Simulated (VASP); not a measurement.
# CaPt2 (Fm-3m) in VASP: single point with PBE

Aim: the single point of CaPt2 with PBE.

All numbers are computed with VASP 6.6.1; they aren't measurements. Logs are shortened: lines on timing, memory, paths and dates and some standing lists are left out, and cuts for length are marked.

### 1 The cell of the first run

Symmetry: Fm-3m, No. 225, cubic system. The conventional cell has a = 5.919 Å, b = 5.919 Å, c = 5.919 Å, α = 90.00°, β = 90.00°, γ = 90.00°. Ca (site symmetry m-3m) has 8 Pt at 2.56 Å within 3.4 Å. Within 3.4 Å of Pt (site symmetry -43m) lie 4 Ca at 2.56 Å and 6 Pt at 2.96 Å.

### 2 Single point, PBE

INCAR reads:

```
PREC     = Accurate       # precision mode
ENCUT    = 500            # plane-wave cutoff, eV
EDIFF    = 1E-6           # SCF threshold, eV
ISMEAR   = -1             # smearing method
SIGMA    = 0.1            # smearing width, eV
LREAL    = False          # projectors in reciprocal space
LASPH    = True           # aspherical terms in the spheres
NELM     = 120            # most SCF steps
ALGO     = Normal         # electronic algorithm
ISIF     = 2              # what is computed and relaxed
LWAVE    = False          # write WAVECAR
LCHARG   = True           # write CHGCAR
GGA      = PE             # functional
LELF     = True           # ELF
LVHAR    = True         
NBANDS   = 22             # bands
GGA_COMPAT= False
```

KPOINTS reads:

```
Automatic mesh
0
Gamma
  10 10 10
```

POSCAR reads:

```
CaPt2
1.0
    0.0000000000      2.9596470000      2.9596470000
    2.9596470000      0.0000000000      2.9596470000
    2.9596470000      2.9596470000      0.0000000000
Ca Pt
1 2
Direct
    0.0000000000      0.0000000000      0.0000000000
    0.2500000000      0.2500000000      0.2500000000
    0.7500000000      0.7500000000      0.7500000000
```

Potentials or basis: VASP PAW PBE potentials, release 64 (Ca_sv, Pt).

Started as:

```sh
cat potpaw_PBE.64/Ca_sv/POTCAR potpaw_PBE.64/Pt/POTCAR > POTCAR
mpirun -np 1 vasp_std > vasp.out
```

OUTCAR:

```text
PREC = Accurate
   ENCUT = 500
   EDIFF = 1E-6
   ISMEAR = -1
   LREAL = False
   LASPH = True
   NELM = 120
   ISIF = 2
   GGA = PE

 ion  position               nearest neighbor table
   1  0.000  0.000  0.000-   3 2.56   3 2.56   3 2.56   2 2.56   3 2.56   2 2.56   2 2.56   2 2.56

   2  0.250  0.250  0.250-   1 2.56   1 2.56   1 2.56   1 2.56   3 2.96   3 2.96   3 2.96   3 2.96
                             3 2.96   3 2.96
   3  0.750  0.750  0.750-   1 2.56   1 2.56   1 2.56   1 2.56   2 2.96   2 2.96   2 2.96   2 2.96
                             2 2.96   2 2.96

  LATTYP: Found a face centered cubic cell.
 ALAT       =     5.9192940000

  Lattice vectors:

 A1 = (   0.0000000000,   2.9596470000,   2.9596470000)
 A2 = (   2.9596470000,   0.0000000000,   2.9596470000)
 A3 = (   2.9596470000,   2.9596470000,   0.0000000000)

Analysis of symmetry for initial positions (statically):
=====================================================================
 Subroutine PRICEL returns:
 Original cell was already a primitive cell.

 Routine SETGRP: Setting up the symmetry group for a
 face centered cubic supercell.

 Subroutine GETGRP returns: Found 48 space group operations
 (whereof 48 operations were pure point group operations)
 out of a pool of 48 trial point group operations.

The static configuration has the point symmetry O_h .

Analysis of symmetry for dynamics (positions and initial velocities):
=====================================================================
 Subroutine PRICEL returns:
 Original cell was already a primitive cell.

 Routine SETGRP: Setting up the symmetry group for a
 face centered cubic supercell.

 Subroutine GETGRP returns: Found 48 space group operations
 (whereof 48 operations were pure point group operations)
 out of a pool of 48 trial point group operations.

The dynamic configuration has the point symmetry O_h .

 Subroutine INISYM returns: Found 48 space group operations
 (whereof 48 operations are pure point group operations),
 and found     1 'primitive' translations

----------------------------------------------------------------------------------------

                                     Primitive cell

  volume of cell :      51.8501

  direct lattice vectors                    reciprocal lattice vectors
     0.000000000  2.959647000  2.959647000    -0.168939066  0.168939066  0.168939066
     2.959647000  0.000000000  2.959647000     0.168939066 -0.168939066  0.168939066
     2.959647000  2.959647000  0.000000000     0.168939066  0.168939066 -0.168939066

  length of vectors
     4.185572927  4.185572927  4.185572927     0.292611046  0.292611046  0.292611046

  position of ions in fractional coordinates (direct lattice)
     0.000000000  0.000000000  0.000000000
     0.250000000  0.250000000  0.250000000
     0.750000000  0.750000000  0.750000000

  ion indices of the primitive-cell ions
   primitive index   ion index
                 1           1
                 2           2
                 3           3

----------------------------------------------------------------------------------------

 KPOINTS: Automatic mesh

Automatic generation of k-mesh.
 Grid dimensions read from file:
 generate k-points for:   10   10   10

 Generating k-lattice:

  Cartesian coordinates                     Fractional coordinates (reciprocal lattice)
    -0.016893907  0.016893907  0.016893907     0.100000000  0.000000000  0.000000000
     0.016893907 -0.016893907  0.016893907     0.000000000  0.100000000  0.000000000
     0.016893907  0.016893907 -0.016893907     0.000000000  0.000000000  0.100000000

  Length of vectors
     0.029261105  0.029261105  0.029261105

  Shift w.r.t. Gamma in fractional coordinates (k-lattice)
     0.000000000  0.000000000  0.000000000

 Subroutine IBZKPT returns following result:
 ===========================================

 Found     47 irreducible k-points:

 Following reciprocal coordinates:
            Coordinates               Weight
  0.000000  0.000000  0.000000      1.000000
  0.100000  0.000000  0.000000      8.000000
  0.200000  0.000000  0.000000      8.000000
  0.300000  0.000000  0.000000      8.000000
  0.400000  0.000000  0.000000      8.000000
  0.500000  0.000000  0.000000      4.000000
[... 16 lines left out ...]
  0.300000  0.300000  0.000000      6.000000
  0.400000  0.300000  0.000000     24.000000
 [... further k-points ...]
   k-points           NKPTS =     47   k-points in BZ     NKDIM =     47   number of bands    NBANDS=     22
   number of dos      NEDOS =    301   number of ions     NIONS =      3
   total plane-waves  NPLWV =  32768
   dimension x,y,z NGX =    32 NGY =   32 NGZ =   32
   dimension x,y,z NGXF=    64 NGYF=   64 NGZF=   64
   ions per type =               1   2
   NGX,Y,Z   is equivalent  to a cutoff of  12.71, 12.71, 12.71 a.u.
   NGXF,Y,Z  is equivalent  to a cutoff of  25.42, 25.42, 25.42 a.u.
 SYSTEM =  unknown system
   PREC   = accura    normal or accurate (medium, high low for compatibility)
   ISTART =      0    job   : 0-new  1-cont  2-samecut
   ICHARG =      2    charge: 1-file 2-atom 10-const
   ISPIN  =      1    spin polarized calculation?
   LNONCOLLINEAR =      F non collinear calculations
   LSORBIT =      F    spin-orbit coupling
   LASPH  =      T    aspherical Exc in radial PAW
   ENCUT  =  500.0 eV  36.75 Ry    6.06 a.u.   7.63  7.63  7.63*2*pi/ulx,y,z
   NELM   =    120;   NELMIN=  2; NELMDL= -5     # of ELM steps
   EDIFF  = 0.1E-05   stopping-criterion for ELM
   LREAL  =      F    real-space projection
   EDIFFG = 0.1E-04   stopping-criterion for IOM
   NSW    =      0    number of steps for IOM
   IBRION =     -1    ionic relax: 0-MD 1-quasi-New 2-CG
   NFREE  =      0    steps in history (QN), initial steepest desc. (CG)
   ISIF   =      2    stress and relaxation
   ISYM   =      2    0-nonsym 1-usesym 2-fastsym
   POTIM  = 0.5000    time-step for ionic-motion
   TEBEG  =    0.0;   TEEND  =   0.0 temperature during run
   PSTRESS=    0.0 pullay stress
   NELECT =      30.0000    total number of electrons
   NUPDOWN=      -1.0000    fix difference up-down
   EMIN   =  10.00;   EMAX   =-10.00  energy-range for DOS
   EFERMI =   0.00;   METHOD = LEGACY
   ISMEAR =    -1;   SIGMA  =   0.10  broadening in eV -4-tet -1-fermi 0-gaus
   EFERMI_NEDOS =   21; number of points for ismear=-14 and -15
   IALGO  =     38    algorithm
   IMIX   =      4    mixing-type and parameters
     AMIX     =   0.40;   BMIX     =  1.00
     AMIX_MAG =   1.60;   BMIX_MAG =  1.00
  volume/ion in A,a.u.               =      17.28       116.63
  Fermi-wavevector in a.u.,A,eV,Ry     =   1.364160  2.577889 25.319527  1.860933
  Thomas-Fermi vector in A             =   2.490500
   LORBIT       =      0    0 simple, 1 ext, 2 COOP (PROOUT), +10 PAW based schemes
   GGA     = PE    functional components
   LHFCALC =     F    Hartree Fock is set to
   AEXX    =    0.0000 exact exchange contribution
   IVDW    =     0    specifies the selected vdW correction
   LEPSILON=     F    determine dielectric tensor
   LRPA    =     F    only Hartree local field effects (RPA)
 non-spin polarized calculation
  energy-cutoff  :      500.00
  volume of cell :       51.85
 maximum number of plane-waves:      1363
   NGX = 15   NGY = 15   NGZ = 15

 number of electron      29.9999998 magnetization

 Free energy of the ion-electron system (eV)
  ---------------------------------------------------
  ext. energy  EPLUGINS =         0.00000000
  ---------------------------------------------------
  free energy    TOTEN  =       -12.86281163 eV

  energy without entropy =      -12.81590797  energy(sigma->0) =      -12.83935980

 E-fermi :   7.4009     XC(G=0): -11.9268

 val. band max:        7.3987963855   @ k =  -0.3000   0.4000   0.1000
 cond. band min:       7.4988736235   @ k =  -0.4000   0.4000   0.1000
 fundamental gap:      0.1000772381
 Fermi energy:         7.4008890708

 k-point     1 :       0.0000    0.0000    0.0000
  band No.  band energies     occupation
      1     -31.0792      2.00000
      2     -12.4541      2.00000
      3     -12.4541      2.00000
      4     -12.4541      2.00000
      5       0.6681      2.00000
      6       2.5959      2.00000
[... 14 lines left out ...]
     21      15.5083      0.00000
     22      18.8053      0.00000

 k-point     2 :       0.1000    0.0000    0.0000
  band No.  band energies     occupation
      1     -31.0776      2.00000
      2     -12.4614      2.00000
      3     -12.4520      2.00000
      4     -12.4520      2.00000
      5       0.8532      2.00000
      6       2.6750      2.00000
[... 14 lines left out ...]
     21      16.0879      0.00000
     22      18.0622      0.00000

 k-point     3 :       0.2000    0.0000    0.0000
  band No.  band energies     occupation
      1     -31.0734      2.00000
      2     -12.4799      2.00000
      3     -12.4467      2.00000
      4     -12.4467      2.00000
      5       1.3789      2.00000
      6       2.9096      2.00000
[... 14 lines left out ...]
     21      16.3003      0.00000
     22      18.2408      0.00000

 k-point     4 :       0.3000    0.0000    0.0000
  band No.  band energies     occupation
      1     -31.0681      2.00000
      2     -12.5009      2.00000
      3     -12.4401      2.00000
      4     -12.4401      2.00000
      5       2.1565      2.00000
      6       3.2885      2.00000
[... 14 lines left out ...]
     21      15.6351      0.00000
     22      17.0028      0.00000

 k-point     5 :       0.4000    0.0000    0.0000
  band No.  band energies     occupation
      1     -31.0639      2.00000
      2     -12.5165      2.00000
      3     -12.4348      2.00000
      4     -12.4348      2.00000
      5       3.0440      2.00000
      6       3.7791      2.00000
[... 417 lines left out ...]
 k-point    22 :      -0.2000    0.2000    0.0000
  band No.  band energies     occupation
      1     -31.0664      2.00000
      2     -12.4963      2.00000
      3     -12.4485      2.00000
      4     -12.4395      2.00000
      5       2.2406      2.00000
      6       3.2446      2.00000
[... 14 lines left out ...]
     21      15.5647      0.00000
     22      16.7694      0.00000

 k-point    23 :       0.3000    0.3000    0.0000
  band No.  band energies     occupation
      1     -31.0645      2.00000
      2     -12.5338      2.00000
      3     -12.4274      2.00000
      4     -12.4274      2.00000
      5       2.3569      2.00000
      6       3.0239      2.00000
[... 14 lines left out ...]
     21      16.3028      0.00000
     22      16.3601      0.00000

 k-point    24 :       0.4000    0.3000    0.0000
  band No.  band energies     occupation
      1     -31.0612      2.00000
      2     -12.5436      2.00000
      3     -12.4270      2.00000
      4     -12.4224      2.00000
      5       2.7549      2.00000
      6       3.1827      2.00000
[... 14 lines left out ...]
     21      15.3126      0.00000
     22      15.6570      0.00000

 [... further k-points ...]
[... 5 lines left out ...]
  --------------------------------------------------------------------------------------
  -------------------------------------------------------------------------------------
  Total       10.0851591     10.0851591     10.0851591      0.0000000     -0.0000000     -0.0000000
  in kB      311.6331106    311.6331106    311.6331106      0.0000000     -0.0000000     -0.0000000
  external PRESSURE =     311.6331106 kB  Pullay stress =       0.0000000 kB

 VOLUME and BASIS-vectors are now :
 -----------------------------------------------------------------------------
  energy-cutoff  :      500.00
  volume of cell :       51.85
      direct lattice vectors                 reciprocal lattice vectors
     0.000000000  2.959647000  2.959647000    -0.168939066  0.168939066  0.168939066
     2.959647000  0.000000000  2.959647000     0.168939066 -0.168939066  0.168939066
     2.959647000  2.959647000  0.000000000     0.168939066  0.168939066 -0.168939066

 POSITION                                       TOTAL-FORCE (eV/Angst)
 -----------------------------------------------------------------------------------
      0.00000      0.00000      0.00000         0.000000      0.000000      0.000000
      1.47982      1.47982      1.47982        -0.000000     -0.000000     -0.000000
      4.43947      4.43947      4.43947         0.000000      0.000000      0.000000
 -----------------------------------------------------------------------------------
    total drift:                                0.000000     -0.000000      0.000000

  FREE ENERGIE OF THE ION-ELECTRON SYSTEM (eV)
  ---------------------------------------------------
  free  energy   TOTEN  =       -12.8628116292 eV

  energy  without entropy=      -12.8159079676  energy(sigma->0) =      -12.83935980
```

Run time: 34 s. Hardware: 1 thread of Intel Xeon 8481C, shared host; peak memory 0.21 GiB.

What came out:

```
Free energy            : -12.8628 eV
Pressure               : 31.2 GPa
Band gap on the k mesh : zero (bands 15 and 16 overlap by 2.21 eV)
```

Caveat: the cell stands under pressure; spin-orbit coupling is left out, which moves the levels of the heavy elements.

The gap in the log of VASP goes by the Fermi energy; the results here count the filled bands.